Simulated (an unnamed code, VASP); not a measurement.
# Cross-check of NiS2 between VASP and the unnamed code, part 2 of 2

One calculation is typed for both programs; each brings its own data sets. How far apart do they land? Of the first pair: The structure shown is the start of the unnamed-code relaxation below; VASP solves that cell, so the two are compared at the walk's first step.

VASP 6.6.1 and the unnamed code.

So far: The starting structure; the unnamed code: relaxation, PBE; VASP: single point, PBE, start cell, pair 1.

## Step 3: VASP: single point, PBE, start cell, pair 1 (continued)

Level of this step: PBE, no spin polarisation; plane waves and PAW (Ni, S) (VASP).

Numbers of over 12 decimals in the logs are rounded to 6 here.

Parts of OUTCAR (step 3):

```text
ion  position               nearest neighbor table
   1  0.000  0.000  0.320-   2 2.40   2 2.40   2 2.40   3 2.40   3 2.40   3 2.40
   2  0.333  0.667  0.368-   1 2.40   1 2.40   1 2.40
   3  0.667  0.333  0.272-   1 2.40   1 2.40   1 2.40

  LATTYP: Found a hexagonal cell.
 ALAT       =     3.3600000000
 C/A-ratio  =     8.7655735119

 Subroutine GETGRP returns: Found 12 space group operations
 (whereof  6 operations were pure point group operations)

The static configuration has the point symmetry C_3v.
 The point group associated with its full space group is D_3d.

 Found     12 irreducible k-points:

   k-points           NKPTS =     12   k-points in BZ     NKDIM =     12   number of bands    NBANDS=     17

   dimension x,y,z NGX =    28 NGY =   28 NGZ =  224
   dimension x,y,z NGXF=    56 NGYF=   56 NGZF=  448

   ENCUT  =  520.0 eV  38.22 Ry    6.18 a.u.   6.25  6.25 54.76*2*pi/ulx,y,z

   NELECT =      22.0000    total number of electrons

 k-points in reciprocal lattice and weights: Automatic mesh
   0.00000000  0.00000000  0.00000000       0.012
   0.11111111 -0.00000000  0.00000000       0.074
   0.22222222  0.00000000  0.00000000       0.074
   0.33333333  0.00000000  0.00000000       0.074
   0.44444444  0.00000000  0.00000000       0.074
   0.11111111  0.11111111  0.00000000       0.074
   0.22222222  0.11111111  0.00000000       0.148
   0.33333333  0.11111111  0.00000000       0.148
   0.44444444  0.11111111  0.00000000       0.074
   0.22222222  0.22222222  0.00000000       0.074
   0.33333333  0.22222222  0.00000000       0.148
   0.33333333  0.33333333  0.00000000       0.025

 dipolmoment           0.000000      0.000000      0.000008 electrons x Angstroem

 average (electrostatic) potential at core
       1 -95.6493       2 -95.4170       3 -95.4170

 E-fermi :  -3.6478

 k-point     1 :       0.0000    0.0000    0.0000
  band No.  band energies     occupation
    ...
      5      -7.0111      2.00000
      6      -5.8021      2.00000
      7      -5.8021      2.00000
      8      -5.3675      2.00000
      9      -5.1416      2.00000
     10      -3.5494      0.01453
     11      -3.5494      0.01453
     12      -2.2991      0.00000
     13      -2.2991      0.00000
     14       1.2430      0.00000
    ...

 k-point     2 :       0.1111   -0.0000    0.0000
  band No.  band energies     occupation
    ...
      7      -5.8515      2.00000
      8      -5.4656      2.00000
      9      -4.9378      2.00000
     10      -4.0452      2.00000
     11      -3.6616      1.33229
     12      -2.8641      0.00000
     13      -2.4041      0.00000
     14       1.5277      0.00000
     15       1.8391      0.00000
     16       2.2445      0.00000
    ...

 k-point     3 :       0.2222    0.0000    0.0000
  band No.  band energies     occupation
    ...
      7      -5.9138      2.00000
      8      -5.6320      2.00000
      9      -4.8483      2.00000
     10      -4.6613      2.00000
     11      -4.0179      2.00000
     12      -3.5404      0.00929
     13      -2.5671      0.00000
     14       2.1816      0.00000
     15       2.3510      0.00000
     16       2.9051      0.00000
    ...

  Total       -3.5288945     -3.5288936     -5.6536515      0.0000000      0.0000000      0.0000000
  in kB      -19.6345301    -19.6345253    -31.4565339      0.0000000      0.0000000      0.0000000
  external PRESSURE =     -23.5751964 kB  Pullay stress =       0.0000000 kB

  energy-cutoff  :      520.00
  volume of cell :      287.96
      direct lattice vectors                 reciprocal lattice vectors
     3.360000000  0.000000000  0.000000000     0.297619048  0.171830458  0.000000000
    -1.680000000  2.909845000  0.000000000     0.000000000  0.343660917  0.000000000
     0.000000000  0.000000000 29.452327000     0.000000000  0.000000000  0.033953175

 POSITION                                       TOTAL-FORCE (eV/Angst)
 -----------------------------------------------------------------------------------
      0.00000      0.00000      9.41308        -0.000000     -0.000000      0.000000
      0.00000      1.93990     10.82616         0.000000      0.000000     -1.995465
      1.68000      0.96995      8.00000        -0.000000      0.000000      1.995465
 -----------------------------------------------------------------------------------
    total drift:                                0.000000     -0.000000      0.001181

  FREE ENERGIE OF THE ION-ELECTRON SYSTEM (eV)
  ---------------------------------------------------
  free  energy   TOTEN  =       -13.7911359740 eV

  energy  without entropy=      -13.7865985618  energy(sigma->0) =      -13.78886727

 vacuum level on the upper side and lower side of the slab         1.980         1.980

 total charge
# of ion       s       p       d       tot
------------------------------------------
    1        0.401   0.473   8.201   9.074
    2        1.376   2.199   0.000   3.575
    3        1.376   2.199   0.000   3.575
--------------------------------------------------
tot          3.154   4.870   8.201  16.224

[... 3 further parts left out ...]
```

## Step 4: Differences

Known differences besides the potentials themselves: the unnamed code cuts the interaction across the vacuum, VASP repeats the sheet with a dipole correction (LDIPOL); the data sets hold 30 valence electrons in the unnamed code (on its default PAW (the set named soft_2) files) and 22 in VASP; the cutoff is 420 eV in the unnamed code and 520 eV in VASP. Total energies have different zeros and are not compared.

Forces (eV/Å; atoms numbered as in POSCAR):

```
atom       unnamed x, y, z          VASP x, y, z
 Ni1   0.000, 0.000, 0.000   0.000, 0.000, 0.000
  S2  0.000, 0.000, -2.040  0.000, 0.000, -1.995
  S3   0.000, 0.000, 2.040   0.000, 0.000, 1.995
```

The forces differ by 21 meV/Å r.m.s., which is 2.2 % of the r.m.s. force of 0.941 eV/Å (both taken over all components). Where the cell holds vacuum, a pressure given here is an average over it and none of the material.

## Step 5: unnamed code: relaxation, PBE

This run makes the geometry at which the two programs are then compared.

The structure compared here is the end of the unnamed-code relaxation.

This is the run of step 2 again, met here at its other cell.

## Step 6: VASP: single point, PBE, relaxed cell, pair 2

The same cell, functional, mesh and smearing now go to VASP, with its own data sets.

The input, INCAR:

```
SYSTEM = NiS2
PREC = Accurate
ENCUT = 520
EDIFF = 1E-06
NELM = 120
ISMEAR = -1
SIGMA = 0.02
LREAL = .FALSE.
ALGO = Normal
GGA = PE
NBANDS = 17
LASPH = .TRUE.
LORBIT = 11
LWAVE = .FALSE.
LCHARG = .FALSE.
ISIF = 2
LDIPOL = .TRUE.
IDIPOL = 3
DIPOL = 0.5 0.5 0.32
LVHAR = .TRUE.
GGA_COMPAT = .FALSE.
EFERMI = MIDGAP
NELMDL = -8
```

The input, POSCAR:

```
NiS2
1.0
    3.3479296889      0.0000000000      0.0000000000
   -1.6739648445      2.8993921607      0.0000000000
    0.0000000000      0.0000000000     29.4523269516
Ni S
1 2
Direct
    0.0000000000      0.0000000000      0.3196040080
    0.3333333333      0.6666666667      0.3593377534
    0.6666666667      0.3333333333      0.2798702626
```

The input, KPOINTS:

```
Automatic mesh
0
Gamma
9 9 1
0 0 0
```

The projector-augmented-wave data sets are Ni and S (PBE family, release 64).

Started as:

```sh
> mpirun -np 1 vasp_std
```

The log of the run:

```text
[... set-up lines as in an earlier step ...]
 entering main loop
       N       E                     dE             d eps       ncg     rms          rms(c)
DAV:   1     0.159746244136E+03    0.15975E+03   -0.74292E+03   408   0.942E+02
DAV:   2     0.689267578321E+01   -0.15285E+03   -0.14559E+03   528   0.215E+02
DAV:   3    -0.166529336106E+02   -0.23546E+02   -0.22529E+02   515   0.862E+01
DAV:   4    -0.175193326500E+02   -0.86640E+00   -0.86245E+00   566   0.202E+01
[...]
DAV:  27    -0.143755568040E+02   -0.44278E-05   -0.11515E-07   395   0.156E-03    0.136E-03
DAV:  28    -0.143755583125E+02   -0.15085E-05   -0.49766E-08   456   0.184E-03    0.391E-04
DAV:  29    -0.143755590760E+02   -0.76356E-06   -0.11064E-08   449   0.774E-04
   1 F= -.14375559E+02 E0= -.14375559E+02  d E =-.510589E-07
```

Hardware: 1 MPI rank of Intel Xeon Platinum 8259CL at 2.50GHz (Skylake/Cascade Lake), shared host.

OUTCAR, selected parts (step 6):

```text
  Total       -0.0655483     -0.0655483     -0.0641985      0.0000000      0.0000000     -0.0000000
  in kB       -0.3673409     -0.3673409     -0.3597760      0.0000000      0.0000000     -0.0000000
  external PRESSURE =      -0.3648193 kB  Pullay stress =       0.0000000 kB

 POSITION                                       TOTAL-FORCE (eV/Angst)
 -----------------------------------------------------------------------------------
      0.00000      0.00000      9.41308        -0.000000     -0.000000     -0.000000
     -0.00000      1.93293     10.58333        -0.000000      0.000000     -0.020385
      1.67396      0.96646      8.24283         0.000000     -0.000000      0.020385
 -----------------------------------------------------------------------------------
    total drift:                               -0.000000     -0.000000      0.000238

  FREE ENERGIE OF THE ION-ELECTRON SYSTEM (eV)
  ---------------------------------------------------
  free  energy   TOTEN  =       -14.3755590760 eV

  energy  without entropy=      -14.3755590250  energy(sigma->0) =      -14.37555905

[... 1 part as in an earlier step ...]

[... 2 further parts left out ...]
[key lines of the parts left out:]
E-fermi :  -3.5167
```

## Step 7: Comparison

What differs besides the data sets and the points named for the pairs above, as far as they apply: the data sets hold 30 valence electrons in the unnamed code (on its default PAW (the set named soft_2) files) and 22 in VASP. Total energies have different zeros and are not compared.

Compared:

```
              quantity  unnamed  VASP  difference
gap on the k mesh (eV)   0.589  0.554      +0.035
```

The largest component of a force difference here is 19 meV/Å. A gap on the mesh is an upper bound, since the band edges may lie between its points. Where the cell holds vacuum, a pressure given here is an average over it and none of the material.

## Step 8: Results

```yaml
r_m_s_force_difference_single_point_pbe_start_cell_pair_1: 2.2 % of the r.m.s. force
difference_in_gap_on_the_k_mesh_single_point_pbe_relaxed_cell_pair_2: 0.035 eV
r_m_s_force_difference_single_point_pbe_relaxed_cell_pair_2: 9.1 meV/Å
```

The r.m.s. force difference is 9.1 meV/Å (single point, PBE, relaxed cell, pair 2), within the 12 meV/Å picked in this series as the mark of a large difference. The data sets hold unlike numbers of valence electrons (30 in the unnamed code and 22 in VASP), so part of the differences may come from the potentials. How closely two codes agree says nothing of how well the functional describes the real material.

[Lines on the potential files, build, host, timing and source positions are cut from VASP's logs without a mark.]

[Logs are printed without paths, hosts, clocks, repeated set-up lines and the standing remarks that a program may print on its own settings, such as how far it seeks lower states.]

[Hosts, paths, dates, database ids (printed as entryN), source tags and the programs' standing remarks are cut or masked in the printed files.]

[VASP runs that did not converge can be left out without a line of their own.]
